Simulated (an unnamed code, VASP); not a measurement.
## Pd (Pd(100)) in two plane-wave programs

Wanted: the spread between two codes on one cell, functional and k mesh.

Calculated with the unnamed code; plane waves, with VASP 6.6.1 beside it; single point at PBE.

## (1) Set-up

The cell holds 16 atoms: 16 Pd. Cell: a = 5.572 Å, b = 5.572 Å, c = 20.910 Å, α = 90.0°, β = 90.0°, γ = 90.0°. It derives from Pd. As first built, before any earlier steps moved the atoms (in the runner's words): 4 layers of fcc Pd, cut at this functional's lattice. Vacuum lies along c.

Structure file:

```xyz
16
Lattice="5.5719 0.0000 0.0000 0.0000 5.5719 0.0000 0.0000 0.0000 20.9099" Properties=species:S:1:pos:R:3
Pd    1.3930    1.3930    7.5000
Pd    4.1789    1.3930    7.5000
Pd    1.3930    4.1789    7.5000
Pd    4.1789    4.1789    7.5000
Pd    0.0000    0.0000    9.4700
Pd    2.7859    0.0000    9.4700
Pd    0.0000    2.7859    9.4700
Pd    2.7859    2.7859    9.4700
Pd    1.3930    1.3930   11.4176
Pd    4.1789    1.3930   11.4176
Pd    1.3930    4.1789   11.4176
Pd    4.1789    4.1789   11.4176
Pd    0.0000    0.0000   13.3502
Pd    2.7859    0.0000   13.3502
Pd    0.0000    2.7859   13.3502
Pd    2.7859    2.7859   13.3502
```

## (2) VASP: single point, PBE

With cell and atoms fixed, the geometry can't cause a difference; cores, projectors, grids and the points listed under the comparison can.

Lines of VASP's logs that name or quote its potential files are left out.

INCAR reads:

```
SYSTEM = Pd
PREC = Normal
ENCUT = 440
EDIFF = 1E-06
NELM = 120
ISMEAR = 1
SIGMA = 0.15
LREAL = Auto
ALGO = Fast
GGA = PE
NBANDS = 99
LASPH = .TRUE.
LORBIT = 11
LWAVE = .FALSE.
LCHARG = .FALSE.
KPAR = 2
NCORE = 2
IDIPOL = 3
LDIPOL = .TRUE.
DIPOL = 0.5 0.5 0.499
LVHAR = .TRUE.
LVACPOTAV = .TRUE.
NEDOS = 1500
```

POSCAR reads:

```
Pd
1.0
    5.5718708911      0.0000000000      0.0000000000
    0.0000000000      5.5718708911      0.0000000000
    0.0000000000      0.0000000000     20.9098615365
Pd
16
Selective dynamics
Direct
    0.2500000000      0.2500000000      0.3586824300  F F F
    0.7500000000      0.2500000000      0.3586824300  F F F
    0.2500000000      0.7500000000      0.3586824300  F F F
    0.7500000000      0.7500000000      0.3586824300  F F F
    0.0000000000      0.0000000000      0.4528941400  F F F
    0.5000000000      0.0000000000      0.4528941400  F F F
    0.0000000000      0.5000000000      0.4528941400  F F F
    0.5000000000      0.5000000000      0.4528941400  F F F
    0.2500000000      0.2500000000      0.5460390419  T T T
    0.7500000000      0.2500000000      0.5460390419  T T T
    0.2500000000      0.7500000000      0.5460390419  T T T
    0.7500000000      0.7500000000      0.5460390419  T T T
    0.0000000000      0.0000000000      0.6384658599  T T T
    0.5000000000      0.0000000000      0.6384658599  T T T
    0.0000000000      0.5000000000      0.6384658599  T T T
    0.5000000000      0.5000000000      0.6384658599  T T T
```

KPOINTS reads:

```
Automatic mesh
0
Gamma
4 4 1
0 0 0
```

The projector-augmented-wave data sets are Pd (PBE family, release 64).

On the command line:

```sh
$ mpirun -np 4 vasp_std
```

Numbers of over 12 decimals in the logs are rounded to 6 here.

What it wrote:

```text
[banner, memory and clock lines left out]
running    4 mpi-ranks, on    1 nodes
 distrk:  each k-point on    2 cores,    2 groups
 distr:  one band on    2 cores,    1 groups

 POSCAR found type information on POSCAR Pd
 POSCAR found :  1 types and      16 ions
 LDA part: xc-table for (Slater+PW92), standard interpolation
 POSCAR, INCAR and KPOINTS ok, starting setup
 FFT: planning ... GRIDC
 FFT: planning ... GRID_SOFT
 FFT: planning ... GRID
 WAVECAR not read
 entering main loop
       N       E                     dE             d eps       ncg     rms          rms(c)
DAV:   1     0.954646294902E+03    0.95465E+03   -0.66581E+04  1196   0.122E+03
DAV:   2    -0.284413321217E+02   -0.98309E+03   -0.91156E+03  1341   0.282E+02
DAV:   3    -0.797201032123E+02   -0.51279E+02   -0.45795E+02  1357   0.586E+01
DAV:   4    -0.813297180290E+02   -0.16096E+01   -0.15660E+01  1376   0.104E+01
DAV:   5    -0.813760012997E+02   -0.46283E-01   -0.46212E-01  1407   0.185E+00    0.245E+01
RMM:   6    -0.778281519297E+02    0.35478E+01   -0.10470E+01  1206   0.114E+01    0.125E+01
RMM:   7    -0.996871854829E+02   -0.21859E+02   -0.85507E+00  1321   0.720E+00    0.333E+01
RMM:   8    -0.792202400758E+02    0.20467E+02   -0.50435E+00  1302   0.634E+00    0.118E+01
RMM:   9    -0.781058355721E+02    0.11144E+01   -0.26649E+00  1289   0.484E+00    0.906E+00
RMM:  10    -0.778848396581E+02    0.22100E+00   -0.52298E-01  1238   0.240E+00    0.588E+00
RMM:  11    -0.775371125851E+02    0.34773E+00   -0.17626E-01  1265   0.137E+00    0.253E+00
RMM:  12    -0.775185954791E+02    0.18517E-01   -0.54898E-02  1282   0.630E-01    0.234E+00
RMM:  13    -0.774748715559E+02    0.43724E-01   -0.48382E-02  1275   0.693E-01    0.595E-01
RMM:  14    -0.774809276159E+02   -0.60561E-02   -0.10375E-02  1281   0.255E-01    0.115E+00
[...]
RMM:  20    -0.774702391279E+02   -0.15798E-03   -0.53137E-05  1309   0.127E-02    0.780E-03
RMM:  21    -0.774703953302E+02   -0.15620E-03   -0.27156E-05  1166   0.874E-03    0.708E-03
RMM:  22    -0.774704709944E+02   -0.75664E-04   -0.10102E-05  1006   0.539E-03    0.477E-03
RMM:  23    -0.774705745752E+02   -0.10358E-03   -0.43154E-06   899   0.398E-03    0.306E-03
RMM:  24    -0.774706359800E+02   -0.61405E-04   -0.36092E-06   878   0.315E-03    0.464E-03
RMM:  25    -0.774706633303E+02   -0.27350E-04   -0.22711E-06   821   0.207E-03    0.204E-03
RMM:  26    -0.774706700891E+02   -0.67588E-05   -0.58444E-07   501   0.106E-03    0.638E-04
RMM:  27    -0.774706710070E+02   -0.91793E-06   -0.12613E-07   358   0.795E-04
|                                                                             |
|           W    W    AA    RRRRR   N    N  II  N    N   GGGG   !!!           |
|           W    W   A  A   R    R  NN   N  II  NN   N  G    G  !!!           |
|           W    W  A    A  R    R  N N  N  II  N N  N  G       !!!           |
|           W WW W  AAAAAA  RRRRR   N  N N  II  N  N N  G  GGG   !            |
|           WW  WW  A    A  R   R   N   NN  II  N   NN  G    G                |
|           W    W  A    A  R    R  N    N  II  N    N   GGGG   !!!           |
|                                                                             |
|     Did not find any points to average over, which means that no vacuum     |
|     field-free region was found. Please increase the size of  your cell     |
|     in the dimension of the dipole correction to obtain accurate            |
|     workfunction values.                                                    |
|                                                                             |

   1 F= -.77470671E+02 E0= -.77445064E+02  d E =-.768201E-01
```

From OUTCAR (step 2):

```text
ion  position               nearest neighbor table
   1  0.250  0.250  0.359-   5 2.79   6 2.79   7 2.79   8 2.79   2 2.79   3 2.79   3 2.79   2 2.79

  LATTYP: Found a simple tetragonal cell.
 ALAT       =     5.5718708911
 C/A-ratio  =     3.7527541368

 Subroutine GETGRP returns: Found  8 space group operations
 (whereof  8 operations were pure point group operations)

The static configuration has the point symmetry C_4v.

 Found      6 irreducible k-points:

   k-points           NKPTS =      6   k-points in BZ     NKDIM =      6   number of bands    NBANDS=     99

   dimension x,y,z NGX =    30 NGY =   30 NGZ =  108
   dimension x,y,z NGXF=    60 NGYF=   60 NGZF=  216

   ENCUT  =  440.0 eV  32.34 Ry    5.69 a.u.   9.53  9.53 35.76*2*pi/ulx,y,z

   NELECT =     160.0000    total number of electrons

 k-points in reciprocal lattice and weights: Automatic mesh
   0.00000000  0.00000000  0.00000000       0.062
   0.25000000  0.00000000  0.00000000       0.250
   0.50000000  0.00000000  0.00000000       0.125
   0.25000000  0.25000000  0.00000000       0.250
   0.50000000  0.25000000  0.00000000       0.250
   0.50000000  0.50000000  0.00000000       0.062

 dipolmoment           0.000000      0.000000     -0.000630 electrons x Angstroem

 average (electrostatic) potential at core
       1 -79.4393       2 -79.4393       3 -79.4393       4 -79.4393       5 -79.9564
       6 -79.9564       7 -79.9564       8 -79.9564       9 -79.9825      10 -79.9825
      11 -79.9825      12 -79.9825      13 -79.4800      14 -79.4800      15 -79.4800
      16 -79.4800

 E-fermi :   0.2709

 k-point     1 :       0.0000    0.0000    0.0000
  band No.  band energies     occupation
    ...
     73       0.1724      1.88767
     74       0.1724      1.88767
     75       0.1772      1.86169
     76       0.1772      1.86169
     77       0.2704      1.00616
     78       0.3801      0.06172
     79       0.3801      0.06172
     80       0.5107     -0.04629
     81       0.5329     -0.03313
     82       0.8383     -0.00000
    ...

 k-point     2 :       0.2500    0.0000    0.0000
  band No.  band energies     occupation
    ...
     77       0.1780      1.85742
     78       0.1964      1.73695
     79       0.2061      1.66100
     80       0.2528      1.20269
     81       0.2663      1.05177
     82       0.4240     -0.05423
     83       0.4455     -0.06967
     84       0.4930     -0.05701
     85       0.5087     -0.04753
     86       2.1771     -0.00000
    ...

 k-point     3 :       0.5000    0.0000    0.0000
  band No.  band energies     occupation
    ...
     78       0.2552      1.17605
     79       0.3039      0.63791
     80       0.3039      0.63791
     81       0.3043      0.63313
     82       0.3043      0.63313
     83       0.3246      0.43555
     84       0.3246      0.43555
     85       1.1072     -0.00000
     86       1.1072     -0.00000
     87       3.4790      0.00000
    ...

  Total       -7.8178562     -7.8178562     -0.9663359      0.0000000      0.0000000      0.0000000
  in kB      -19.2950103    -19.2950103     -2.3849839      0.0000000      0.0000000      0.0000000
  external PRESSURE =     -13.6583348 kB  Pullay stress =       0.0000000 kB

  energy-cutoff  :      440.00
  volume of cell :      649.16
      direct lattice vectors                 reciprocal lattice vectors
     5.571870891  0.000000000  0.000000000     0.179472931  0.000000000  0.000000000
     0.000000000  5.571870891  0.000000000     0.000000000  0.179472931  0.000000000
     0.000000000  0.000000000 20.909861536     0.000000000  0.000000000  0.047824324

 POSITION                                       TOTAL-FORCE (eV/Angst)
 -----------------------------------------------------------------------------------
      1.39297      1.39297      7.50000         0.000000     -0.000000      0.160374
      4.17890      1.39297      7.50000        -0.000000     -0.000000      0.160374
      1.39297      4.17890      7.50000         0.000000      0.000000      0.160374
      4.17890      4.17890      7.50000        -0.000000      0.000000      0.160374
      0.00000      0.00000      9.46995        -0.000000      0.000000     -0.173145
      2.78594      0.00000      9.46995        -0.000000      0.000000     -0.173145
      0.00000      2.78594      9.46995        -0.000000     -0.000000     -0.173145
      2.78594      2.78594      9.46995        -0.000000     -0.000000     -0.173145
      1.39297      1.39297     11.41760         0.000000     -0.000000      0.000955
      4.17890      1.39297     11.41760         0.000000      0.000000      0.000955
      1.39297      4.17890     11.41760         0.000000      0.000000      0.000955
      4.17890      4.17890     11.41760         0.000000     -0.000000      0.000955
      0.00000      0.00000     13.35023        -0.000000     -0.000000      0.011816
      2.78594      0.00000     13.35023        -0.000000      0.000000      0.011816
      0.00000      2.78594     13.35023        -0.000000     -0.000000      0.011816
      2.78594      2.78594     13.35023        -0.000000     -0.000000      0.011816
 -----------------------------------------------------------------------------------
    total drift:                                0.000000      0.000000     -0.030375

  FREE ENERGIE OF THE ION-ELECTRON SYSTEM (eV)
  ---------------------------------------------------
  free  energy   TOTEN  =       -77.4706710070 eV

  energy  without entropy=      -77.3938508829  energy(sigma->0) =      -77.44506430

 vacuum level on the upper side and lower side of the slab         5.408         5.412

 total charge
# of ion       s       p       d       tot
------------------------------------------
    1        0.429   0.284   8.508   9.220
    2        0.429   0.284   8.508   9.220
    3        0.429   0.284   8.508   9.220
    4        0.429   0.284   8.508   9.220
    5        0.466   0.446   8.446   9.359
    6        0.466   0.446   8.446   9.359
    7        0.466   0.446   8.446   9.359
    8        0.466   0.446   8.446   9.359
    9        0.471   0.456   8.449   9.375
   10        0.471   0.456   8.449   9.375
   11        0.471   0.456   8.449   9.375
   12        0.471   0.456   8.449   9.375
   13        0.435   0.293   8.509   9.238
   14        0.435   0.293   8.509   9.238
   15        0.435   0.293   8.509   9.238
   16        0.435   0.293   8.509   9.238
--------------------------------------------------
tot          7.206   5.916 135.646 148.768

[... 3 further parts left out ...]
```

(Part 1 of 2 ends here.)

[Lines on the potential files, build, host, timing and source positions are cut from VASP's logs without a mark.]

[Logs are printed without paths, hosts, clocks, repeated set-up lines and the standing remarks that a program may print on its own settings, such as how far it seeks lower states.]

[Hosts, paths, dates, database ids (printed as entryN), source tags and the programs' standing remarks are cut or masked in the printed files.]
